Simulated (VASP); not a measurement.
# Si8BC8N in VASP: notebook

Runs on Si8BC8N. Level: PBE. Tasks: single point.

All numbers are computed with VASP 6.6.1; they aren't measurements. Logs are shortened: lines on timing, memory, paths and dates and some standing lists are left out, and cuts for length are marked.

## (1) The cell of the first run

The cell holds a disordered packing, 18 atoms: a = 5.587 Å, b = 5.720 Å, c = 6.073 Å, α = 90.21°, β = 90.81°, γ = 92.30°.

## (2) Single point, PBE

INCAR reads:

```
ALGO = Normal
EDIFF = 1E-7
ENCUT = 520
GGA = PE
ISIF = 2
ISMEAR = -1
ISYM = 0
LASPH = True
LCHARG = True
LELF = True
LREAL = Auto
LVHAR = True
LWAVE = False
NBANDS = 51
NELM = 100
PREC = Accurate
SIGMA = 0.2482
```

KPOINTS reads:

```
Automatic mesh
0
Gamma
  1 1 1
  0.25 0.25 0.25
```

POSCAR reads:

```
Si8BC8N
1.0
    5.5858750000     -0.1133160000     -0.0411110000
   -0.1133160000      5.7189320000     -0.0113280000
   -0.0411110000     -0.0113280000      6.0730380000
Si C B N
8 8 1 1
Direct
    0.5275912535      0.6687547269      0.7298091100
    0.4331722601      0.2241590950      0.0754125726
    0.8637421005      0.0908242105      0.2492658795
    0.4066461085      0.2214568895      0.5364919982
    0.4912836554      0.5907840668      0.3453042059
    0.1311907464      0.4330452979      0.7201272114
    0.0636825745      0.7049918857      0.1029661271
    0.8593674259      0.3484686418     -0.0177094385
    0.6809197256      1.0299495994      0.5307752989
    0.7492461359      0.7924771989      0.1617793993
    0.6540322581     -0.1328952136     -0.0744181935
    0.0043622677      0.1533208349      0.8024465112
    0.1403207658      0.8958823599      0.8379862406
    0.2230845054      0.0614393947      0.2769841408
    0.1575064484      0.7535791943      0.6200713371
    0.7848557919     -0.0188405647      0.7405872943
    0.1994957278      0.8444700453      0.3679120113
    0.6739975188      0.4204123232      0.5367042233
```

Potentials or basis: VASP PAW PBE potentials, release 64 (Si, C, B, N).

Command:

```
$ cat potpaw_PBE.64/Si/POTCAR potpaw_PBE.64/C/POTCAR potpaw_PBE.64/B/POTCAR potpaw_PBE.64/N/POTCAR > POTCAR
$ mpirun -np 1 vasp_std > vasp.out
```

OUTCAR:

```text
EDIFF = 1E-7
   ENCUT = 520
   GGA = PE
   ISIF = 2
   ISMEAR = -1
   ISYM = 0
   LASPH = True
   LREAL = Auto
   NELM = 100
   PREC = Accurate

 ion  position               nearest neighbor table
   1  0.528  0.669  0.730-  11 1.76  18 2.04  15 2.24  16 2.25   5 2.38   9 2.52   6 2.55   4 2.86
                             8 3.06
   2  0.433  0.224  0.075-  14 1.92   8 2.53  11 2.60   5 2.66   3 2.75   4 2.81   6 3.00
   3  0.864  0.091  0.249-  10 1.87  14 2.03   9 2.03   8 2.20  17 2.49  11 2.58   7 2.67   2 2.75

   4  0.407  0.221  0.536-  18 1.84   9 1.92  14 2.06   6 2.29   5 2.45  17 2.61   2 2.81   1 2.86

   5  0.491  0.591  0.345-  18 1.84  10 2.14  17 2.23   1 2.38   4 2.45   2 2.66   7 2.89
   6  0.131  0.433  0.720-  12 1.80  15 1.93   8 2.26   4 2.29   1 2.55   7 2.83   2 3.00
   7  0.064  0.705  0.103-  10 1.88  17 1.93  13 1.99   8 2.40  14 2.42   3 2.67   6 2.83   5 2.89

   8  0.859  0.348  0.982-  12 1.78   3 2.20   6 2.26   7 2.40   2 2.53  16 2.58   1 3.06
   9  0.681  0.030  0.531-  16 1.43   4 1.92   3 2.03   1 2.52
  10  0.749  0.792  0.162-  11 1.59   3 1.87   7 1.88   5 2.14
  11  0.654  0.867  0.926-  16 1.49  10 1.59   1 1.76   3 2.58   2 2.60
  12  0.004  0.153  0.802-  16 1.58  13 1.70   8 1.78   6 1.80
  13  0.140  0.896  0.838-  15 1.56  12 1.70   7 1.99
  14  0.223  0.061  0.277-  17 1.36   2 1.92   3 2.03   4 2.06   7 2.42
  15  0.158  0.754  0.620-  13 1.56  17 1.64   6 1.93   1 2.24
  16  0.785  0.981  0.741-   9 1.43  11 1.49  12 1.58   1 2.25   8 2.58
  17  0.199  0.844  0.368-  14 1.36  15 1.64   7 1.93   5 2.23   3 2.49   4 2.61
  18  0.674  0.420  0.537-   4 1.84   5 1.84   1 2.04

IMPORTANT INFORMATION: All symmetrisations will be switched off!
NOSYMM: (Re-)initialisation of all symmetry stuff for point group C_1.

----------------------------------------------------------------------------------------

                                     Primitive cell

  volume of cell :     193.9162

  direct lattice vectors                    reciprocal lattice vectors
     5.585875000 -0.113316000 -0.041111000     0.179103995  0.003551215  0.001219056
    -0.113316000  5.718932000 -0.011328000     0.003551215  0.174928881  0.000350333
    -0.041111000 -0.011328000  6.073038000     0.001219056  0.000350333  0.164671139

  length of vectors
     5.587175507  5.720065739  6.073187712     0.179143345  0.174965275  0.164676024

  position of ions in fractional coordinates (direct lattice)
     0.527591253  0.668754727  0.729809110
     0.433172260  0.224159095  0.075412573
     0.863742100  0.090824211  0.249265880
     0.406646108  0.221456889  0.536491998
     0.491283655  0.590784067  0.345304206
     0.131190746  0.433045298  0.720127211
[... 10 lines left out ...]
     0.199495728  0.844470045  0.367912011
     0.673997519  0.420412323  0.536704223

  ion indices of the primitive-cell ions
   primitive index   ion index
                 1           1
                 2           2
                 3           3
                 4           4
                 5           5
                 6           6
[... 10 lines left out ...]
                17          17
                18          18

----------------------------------------------------------------------------------------

 KPOINTS: Automatic mesh

Automatic generation of k-mesh.
 Grid dimensions read from file:
 generate k-points for:    1    1    1

 Generating k-lattice:

  Cartesian coordinates                     Fractional coordinates (reciprocal lattice)
     0.179103995  0.003551215  0.001219056     1.000000000 -0.000000000  0.000000000
     0.003551215  0.174928881  0.000350333    -0.000000000  1.000000000  0.000000000
     0.001219056  0.000350333  0.164671139    -0.000000000 -0.000000000  1.000000000

  Length of vectors
     0.179143345  0.174965275  0.164676024

  Shift w.r.t. Gamma in fractional coordinates (k-lattice)
     0.250000000  0.250000000  0.250000000

 Subroutine IBZKPT returns following result:
 ===========================================

 Found      1 irreducible k-points:

 Following reciprocal coordinates:
            Coordinates               Weight
  0.250000  0.250000  0.250000      2.000000
   k-points           NKPTS =      1   k-points in BZ     NKDIM =      1   number of bands    NBANDS=     51
   number of dos      NEDOS =    301   number of ions     NIONS =     18
   total plane-waves  NPLWV =  96768
   dimension x,y,z NGX =    42 NGY =   48 NGZ =   48
   dimension x,y,z NGXF=    84 NGYF=   96 NGZF=   96
   ions per type =               8   8   1   1
   NGX,Y,Z   is equivalent  to a cutoff of  12.50, 13.95, 13.14 a.u.
   NGXF,Y,Z  is equivalent  to a cutoff of  24.99, 27.90, 26.28 a.u.
 SYSTEM =  unknown system
   PREC   = accura    normal or accurate (medium, high low for compatibility)
   ISTART =      0    job   : 0-new  1-cont  2-samecut
   ICHARG =      2    charge: 1-file 2-atom 10-const
   ISPIN  =      1    spin polarized calculation?
   LNONCOLLINEAR =      F non collinear calculations
   LSORBIT =      F    spin-orbit coupling
   LASPH  =      T    aspherical Exc in radial PAW
   ENCUT  =  520.0 eV  38.22 Ry    6.18 a.u.  10.39 10.64 11.29*2*pi/ulx,y,z
   NELM   =    100;   NELMIN=  2; NELMDL= -5     # of ELM steps
   EDIFF  = 0.1E-06   stopping-criterion for ELM
   LREAL  =      T    real-space projection
   EDIFFG = 0.1E-05   stopping-criterion for IOM
   NSW    =      0    number of steps for IOM
   IBRION =     -1    ionic relax: 0-MD 1-quasi-New 2-CG
   NFREE  =      0    steps in history (QN), initial steepest desc. (CG)
   ISIF   =      2    stress and relaxation
   ISYM   =      0    0-nonsym 1-usesym 2-fastsym
   POTIM  = 0.5000    time-step for ionic-motion
   TEBEG  =    0.0;   TEEND  =   0.0 temperature during run
   PSTRESS=    0.0 pullay stress
   NELECT =      72.0000    total number of electrons
   NUPDOWN=      -1.0000    fix difference up-down
   EMIN   =  10.00;   EMAX   =-10.00  energy-range for DOS
   EFERMI =   0.00;   METHOD = LEGACY
   ISMEAR =    -1;   SIGMA  =   0.25  broadening in eV -4-tet -1-fermi 0-gaus
   EFERMI_NEDOS =   21; number of points for ismear=-14 and -15
   IALGO  =     38    algorithm
   IMIX   =      4    mixing-type and parameters
     AMIX     =   0.40;   BMIX     =  1.00
     AMIX_MAG =   1.60;   BMIX_MAG =  1.00
  volume/ion in A,a.u.               =      10.77        72.70
  Fermi-wavevector in a.u.,A,eV,Ry     =   1.176651  2.223548 18.837367  1.384507
  Thomas-Fermi vector in A             =   2.313011
   LORBIT       =      0    0 simple, 1 ext, 2 COOP (PROOUT), +10 PAW based schemes
   GGA     = PE    functional components
   LHFCALC =     F    Hartree Fock is set to
   AEXX    =    0.0000 exact exchange contribution
   IVDW    =     0    specifies the selected vdW correction
   LEPSILON=     F    determine dielectric tensor
   LRPA    =     F    only Hartree local field effects (RPA)
 non-spin polarized calculation
  energy-cutoff  :      520.00
  volume of cell :      193.92
 maximum number of plane-waves:      5218
 NGX is ok and might be reduce to    42
   NGX = 21   NGY = 21   NGZ = 23

 number of electron      71.9999999 magnetization

 Free energy of the ion-electron system (eV)
  ---------------------------------------------------
  ext. energy  EPLUGINS =         0.00000000
  ---------------------------------------------------
  free energy    TOTEN  =      -114.67301743 eV

  energy without entropy =     -113.88657289  energy(sigma->0) =     -114.27979516

 E-fermi :   8.1981     XC(G=0): -11.1436

 val. band max:        7.7288381344   @ k =   0.2500   0.2500   0.2500
 cond. band min:       8.4938114289   @ k =   0.2500   0.2500   0.2500
 fundamental gap:      0.7649732945
 Fermi energy:         8.1980722238

 k-point     1 :       0.2500    0.2500    0.2500
  band No.  band energies     occupation
      1      -9.5130      2.00000
      2      -8.4021      2.00000
      3      -7.1188      2.00000
      4      -6.7915      2.00000
      5      -5.7773      2.00000
      6      -5.2815      2.00000
[... 40 lines left out ...]
     47      12.2021      0.00000
     48      12.6297      0.00000
 [bands above 48 left out]

------------------------ aborting loop because EDIFF is reached ----------------------------------------

  FORCE on cell =-STRESS in cart. coord.  units (eV):
  Direction    XX          YY          ZZ          XY          YZ          ZX
  --------------------------------------------------------------------------------------
  -------------------------------------------------------------------------------------
  Total        4.6811631     12.4684881      2.7008526      3.0791017      9.7570917      6.1444860
  in kB       38.6767792    103.0173378     22.3150269     25.4402025     80.6151958     50.7670687
  external PRESSURE =      54.6697146 kB  Pullay stress =       0.0000000 kB

 VOLUME and BASIS-vectors are now :
 -----------------------------------------------------------------------------
  energy-cutoff  :      520.00
  volume of cell :      193.92
      direct lattice vectors                 reciprocal lattice vectors
     5.585875000 -0.113316000 -0.041111000     0.179103995  0.003551215  0.001219056
    -0.113316000  5.718932000 -0.011328000     0.003551215  0.174928881  0.000350333
    -0.041111000 -0.011328000  6.073038000     0.001219056  0.000350333  0.164671139

 POSITION                                       TOTAL-FORCE (eV/Angst)
 -----------------------------------------------------------------------------------
      2.84128      3.75651      4.40289        -0.851177     -1.896316     -0.872624
      2.39115      1.23201      0.43764        -0.539491      0.624413     -0.287459
      4.80422      0.41872      1.47726         0.066148     -0.827819      4.134205
      2.22432      1.21434      3.23891         0.946449     -0.831819     -0.998350
      2.66311      3.31907      2.07016         2.294174      0.429260     -3.040995
      0.65414      2.45353      4.36306         1.739420      1.704769     -1.813633
[... 10 lines left out ...]
      1.00354      4.80269      2.21658         0.259064     -6.579414      3.907769
      3.69516      2.32186      3.22695        -1.192864      3.565024      0.648466
 -----------------------------------------------------------------------------------
    total drift:                                0.007186      0.016291     -0.018571

  FREE ENERGIE OF THE ION-ELECTRON SYSTEM (eV)
  ---------------------------------------------------
  free  energy   TOTEN  =      -114.6730174317 eV

  energy  without entropy=     -113.8865728925  energy(sigma->0) =     -114.27979516
```

Wall time 70 s (1 thread of Intel Xeon 8259CL, shared host); peak memory 0.29 GiB.

What came out:

- Free energy: -114.6730 eV
- Pressure: 5.5 GPa
- Largest force: 7.657 eV/Å

Forces on the atoms (eV/Å):
```
Si  -0.851 -1.896 -0.873
Si  -0.539  0.624 -0.287
Si   0.066 -0.828  4.134
Si   0.946 -0.832 -0.998
Si   2.294  0.429 -3.041
Si   1.739  1.705 -1.814
Si   0.419 -0.733 -1.510
Si  -2.778  2.191  1.639
C   -0.141 -1.614  0.953
C   -1.907  0.647 -3.049
C    0.259 -0.251  1.006
C   -0.519 -6.411 -0.149
C   -0.157  0.849 -1.868
C    0.727  6.104 -1.190
C    0.762 -0.323  1.750
C    0.614  3.353  0.740
B    0.259 -6.579  3.908
N   -1.193  3.565  0.648
```

Levels at points of the mesh, in eV from the Fermi level:
```csv
k point,band 32,band 33,band 34,band 35,band 36,band 37,band 38,band 39,band 40,band 41
"(0.25, 0.25, 0.25)",-1.92,-1.20,-0.76,-0.62,-0.47,0.30,0.94,1.37,1.61,1.92
```

Caveat: the k points lie up to 1.13 Å⁻¹ apart; the atoms stand as in a frame of molecular dynamics.

## (3) Single point, PBE

INCAR reads:

```
ALGO     = Normal         # electronic algorithm
EDIFF    = 1E-6           # SCF threshold, eV
ENCUT    = 520            # plane-wave cutoff, eV
GGA      = PE             # functional
ISIF     = 2              # what is computed and relaxed
ISMEAR   = -1             # smearing method
ISYM     = 0            
LASPH    = True           # aspherical terms in the spheres
LCHARG   = False          # write CHGCAR
LREAL    = Auto         
LWAVE    = False          # write WAVECAR
NBANDS   = 51             # bands
NELM     = 100            # most SCF steps
PREC     = Accurate       # precision mode
SIGMA    = 0.2482         # smearing width, eV
```

KPOINTS is that of step 2.

POSCAR reads:

```
Si8BC8N
1.0
    5.5858750000     -0.1133160000     -0.0411110000
   -0.1133160000      5.7189320000     -0.0113280000
   -0.0411110000     -0.0113280000      6.0730380000
Si C B N
8 8 1 1
Direct
    0.5852897110      0.7581263521      0.6753501132
    0.2292413624      0.2658634687      0.0981978119
    0.9282460882      0.0531342699      0.3353763026
    0.5544049222      0.2204743081      0.4399389027
    0.5915227583      0.6138694114      0.2720187170
    0.2741703109      0.3554352249      0.6801728864
    0.1237423896      0.6939479458      0.0595975549
    0.6425767598      0.3909541913     -0.0831385046
    0.7818288697      1.0334065255      0.5926842868
    0.7816911235      0.8450579114      0.1638082818
    0.6954745611     -0.0847194955     -0.0618316644
    0.1337892361      0.0807006175      0.8367657811
    0.1644945186      0.8097066687      0.7759990784
    0.4193198267      0.0697299855      0.2082803629
    0.2444448269      0.6826294709      0.5952520300
    0.8481872178      0.0528827672      0.8145097858
    0.3027044931      0.8281653073      0.3244893151
    0.7517863335      0.4600706779      0.4424878238
```

Potentials or basis: VASP PAW PBE potentials, release 64 (Si, C, B, N).

Command:

```
$ cat potpaw_PBE.64/Si/POTCAR potpaw_PBE.64/C/POTCAR potpaw_PBE.64/B/POTCAR potpaw_PBE.64/N/POTCAR > POTCAR
$ mpirun -np 1 vasp_std > vasp.out
```

Wall time 50 s (1 thread of Intel Xeon 8259CL, shared host); peak memory 0.28 GiB.

Results (log left out):

| Item | Value |
| --- | --- |
| Free energy | -116.8972 eV |
| Pressure | 12.2 GPa |
| Largest force | 4.519 eV/Å |

Forces in eV/Å, atoms in the order of the input:
```
Si   0.895 -0.449  1.364
Si  -2.977  1.647 -2.022
Si   2.859  0.978 -0.309
Si  -0.333  0.166  2.542
Si  -0.228  0.495 -3.198
Si   0.385 -1.108 -0.016
Si  -1.148 -1.605  1.356
Si  -0.006  0.000  0.041
C   -2.769 -2.019 -2.583
C    0.369 -0.751 -4.362
C   -0.609 -1.779  2.767
C   -2.091 -0.753 -1.376
C    1.493  2.546  1.944
C    2.034 -2.489  2.902
C   -0.285  1.293 -0.701
C    2.075  3.995  0.396
B   -0.229 -0.540 -0.319
N    0.564  0.372  1.575
```

Stress tensor (GPa, compression positive):
```
11.46  3.48  4.31
 3.48  8.20  3.62
 4.31  3.62 16.84
```

Levels at points of the mesh, in eV from the Fermi level:
```
           k point  band 32  band 33  band 34  band 35  band 36  band 37  band 38  band 39  band 40  band 41
(0.25, 0.25, 0.25)    -1.90    -1.64    -1.13    -0.73    -0.26     0.24     0.87     1.06     1.70     1.92
```

Caveat: the k points lie up to 1.13 Å⁻¹ apart; the atoms stand as in a frame of molecular dynamics.
